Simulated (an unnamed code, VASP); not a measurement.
# K4MgSF4 (MgS (1) / KF (4)): VASP beside the unnamed code, part 2 of 2

Aim: how closely do two programs agree when they are given the same cell, functional and k mesh?  The structure shown is the end of the unnamed-code relaxation below.

VASP 6.6.1 and the unnamed code.

So far: The structure; the unnamed code: relaxation, PBE; VASP: single point, PBE.

## Step 3: VASP: single point, PBE (continued)

Level of this step: PBE; plane waves and PAW (S, Mg, F, K_sv) (VASP).

Numbers of over 12 decimals in the logs are rounded to 6 here.

From OUTCAR (step 3):

```text
ion  position               nearest neighbor table
   1  0.000  0.000  0.000-   2 2.71   2 2.71   2 2.71   2 2.71  10 2.83   7 2.83
   2  0.500  0.500  0.000-   3 2.48   6 2.48   1 2.71   1 2.71   1 2.71   1 2.71
   3  0.407  0.407  0.185-   2 2.48   7 2.73   7 2.73   7 2.73   7 2.73   8 2.85
   4  0.797  0.797  0.407-   9 2.61   7 2.62   8 2.71   8 2.71   8 2.71   8 2.71
   5  0.203  0.203  0.593-   8 2.61  10 2.62   9 2.71   9 2.71   9 2.71   9 2.71
   6  0.593  0.593  0.815-   2 2.48  10 2.73  10 2.73  10 2.73  10 2.73   9 2.85
   7  0.894  0.894  0.211-   4 2.62   3 2.73   3 2.73   3 2.73   3 2.73   1 2.83   8 3.69   8 3.69
                             8 3.69   8 3.69
   8  0.301  0.301  0.398-   5 2.61   4 2.71   4 2.71   4 2.71   4 2.71   3 2.85   7 3.69   7 3.69
                             7 3.69   7 3.69
   9  0.699  0.699  0.602-   4 2.61   5 2.71   5 2.71   5 2.71   5 2.71   6 2.85  10 3.69  10 3.69
                            10 3.69  10 3.69
  10  0.106  0.106  0.789-   5 2.62   6 2.73   6 2.73   6 2.73   6 2.73   1 2.83   9 3.69   9 3.69
                             9 3.69   9 3.69

  LATTYP: Found a body centered tetragonal cell.
 ALAT       =     3.8330000000
 C/A-ratio  =     6.9921105368

 Subroutine GETGRP returns: Found 16 space group operations
 (whereof 16 operations were pure point group operations)

The static configuration has the point symmetry D_4h.

 Found     21 irreducible k-points:

   k-points           NKPTS =     21   k-points in BZ     NKDIM =     21   number of bands    NBANDS=     46

   dimension x,y,z NGX =    30 NGY =   30 NGZ =  108
   dimension x,y,z NGXF=    60 NGYF=   60 NGZF=  216

   ENCUT  =  520.0 eV  38.22 Ry    6.18 a.u.   7.13  7.13 25.42*2*pi/ulx,y,z

   NELECT =      72.0000    total number of electrons

 k-points in reciprocal lattice and weights: Automatic mesh
   0.00000000  0.00000000  0.00000000       0.014
   0.16666667  0.00000000 -0.00000000       0.056
   0.33333333  0.00000000 -0.00000000       0.056
   0.50000000  0.00000000  0.00000000       0.056
   0.16666667  0.16666667 -0.00000000       0.028
   0.33333333  0.16666667  0.00000000       0.111
   0.50000000  0.16666667  0.00000000       0.111
  -0.33333333  0.16666667  0.00000000       0.056
  -0.16666667  0.16666667  0.00000000       0.028
[...]
0.33333333  0.33333333  0.50000000       0.028
  -0.33333333  0.33333333  0.50000000       0.028

 average (electrostatic) potential at core
       1 -88.5487       2 -40.4008       3 -77.3853       4 -77.9274       5 -77.9274
       6 -77.3853       7 -35.3377       8 -36.2598       9 -36.2598      10 -35.3377

 E-fermi :   0.6698

 k-point     1 :       0.0000    0.0000    0.0000
  band No.  band energies     occupation
    ...
     32      -2.1980      2.00000
     33      -2.1980      2.00000
     34      -0.1254      2.00000
     35       0.3357      2.00000
     36       0.3357      2.00000
     37       3.2884      0.00000
     38       4.1136      0.00000
     39       4.7986      0.00000
     40       5.5611      0.00000
     41       5.9925      0.00000
    ...

 k-point     2 :       0.1667    0.0000   -0.0000
  band No.  band energies     occupation
    ...
     32      -2.2671      2.00000
     33      -2.2540      2.00000
     34      -0.4975      2.00000
     35      -0.0204      2.00000
     36       0.4023      2.00000
     37       3.9331      0.00000
     38       4.6907      0.00000
     39       5.1413      0.00000
     40       5.8870      0.00000
     41       6.3672      0.00000
    ...

 k-point     3 :       0.3333    0.0000   -0.0000
  band No.  band energies     occupation
    ...
     32      -2.3716      2.00000
     33      -2.3650      2.00000
     34      -1.4636      2.00000
     35       0.1768      2.00000
     36       0.5475      2.00000
     37       5.1096      0.00000
     38       5.5786      0.00000
     39       5.8511      0.00000
     40       6.3126      0.00000
     41       6.5066      0.00000
    ...

  Total       -2.2690073     -2.2690073      2.0226683      0.0000000     -0.0000000      0.0000000
  in kB      -18.4651031    -18.4651031     16.4604045      0.0000000     -0.0000000      0.0000000
  external PRESSURE =      -6.8232672 kB  Pullay stress =       0.0000000 kB

  energy-cutoff  :      520.00
  volume of cell :      196.88
      direct lattice vectors                 reciprocal lattice vectors
     3.833000000  0.000000000  0.000000000     0.260892252  0.000000000 -0.037312375
     0.000000000  3.833000000  0.000000000     0.000000000  0.260892252 -0.037312375
     1.916500000  1.916500000 13.400379844     0.000000000  0.000000000  0.074624750

 POSITION                                       TOTAL-FORCE (eV/Angst)
 -----------------------------------------------------------------------------------
      0.00000      0.00000      0.00000        -0.000000     -0.000000     -0.000000
      1.91650      1.91650      0.00000        -0.000000     -0.000000     -0.000000
      1.91650      1.91650      2.48260         0.000000      0.000000     -0.032901
      3.83300      3.83300      5.45312        -0.000000     -0.000000     -0.003009
      1.91650      1.91650      7.94726        -0.000000     -0.000000      0.003009
      3.83300      3.83300     10.91778        -0.000000     -0.000000      0.032901
      3.83300      3.83300      2.83029         0.000000      0.000000      0.007786
      1.91650      1.91650      5.33497        -0.000000     -0.000000     -0.015174
      3.83300      3.83300      8.06541         0.000000      0.000000      0.015174
      1.91650      1.91650     10.57009        -0.000000     -0.000000     -0.007786
 -----------------------------------------------------------------------------------
    total drift:                               -0.000000     -0.000000     -0.000000

  FREE ENERGIE OF THE ION-ELECTRON SYSTEM (eV)
  ---------------------------------------------------
  free  energy   TOTEN  =       -40.8275841344 eV

  energy  without entropy=      -40.8275841344  energy(sigma->0) =      -40.82758413

 total charge
# of ion       s       p       d       tot
------------------------------------------
    1        1.314   2.460   0.000   3.774
    2        0.118   0.089   0.025   0.232
    3        1.731   4.335   0.000   6.066
    4        1.731   4.352   0.000   6.082
    5        1.731   4.352   0.000   6.082
    6        1.731   4.335   0.000   6.066
    7        1.963   5.592   0.041   7.597
    8        1.957   5.589   0.030   7.577
    9        1.957   5.589   0.030   7.577
   10        1.963   5.592   0.041   7.597
--------------------------------------------------
tot         16.197  42.286   0.167  58.650

[... 3 further parts left out ...]
```

The run ends at a pressure of -0.68 GPa, with forces up to 0.033 eV/Å.

## Step 4: Comparison

Known differences besides the PAW data sets themselves: fixed occupations in the unnamed code, narrow Gaussian smearing in VASP; the data sets hold 80 valence electrons in the unnamed code (default PAW (the set named soft_2) files) and 72 in VASP; the cutoff is 420 eV in the unnamed code and 520 eV in VASP; VASP leaves aspherical gradient terms in its spheres out (LASPH is not set), the unnamed code keeps them. Total energies have different zeros and are not compared.

Compared:

```csv
quantity,unnamed code,VASP,difference
gap on the k mesh (eV),2.671,2.662,+0.010
```

At this near-relaxed geometry the largest component of a force difference is 15 meV/Å.

## Step 5: Outcome

| Property | Result |
| --- | --- |
| difference in gap on the k mesh (single point, PBE) | 0.0099 eV |

In words: The difference in gap on the k mesh is 0.0099 eV (single point, PBE), within the 0.08 eV picked in this series as the mark of a large difference. How closely two codes agree says nothing of how well the functional describes the real material.

What the underlying runs cost (PBE, K4MgSF4, 10 atoms, k-mesh 6×6×2), on shared hosts:

| program | run | cutoff | hardware | wall time |
| --- | --- | --- | --- | --- |
| VASP | SCF | 520 eV | 4 MPI ranks of AMD EPYC 7R43 (Zen 3) | not given |
| unnamed code | relaxation of atoms | 420 eV | 4 threads of Arm Neoverse V2 | 12 s |

[Lines on the potential files, build, host, timing and source positions are cut from VASP's logs without a mark.]

[Logs are printed without paths, hosts, clocks, repeated set-up lines and the standing remarks that a program may print on its own settings, such as how far it seeks lower states.]

[Hosts, paths, dates, database ids (printed as entryN), source tags and the programs' standing remarks are cut or masked in the printed files.]
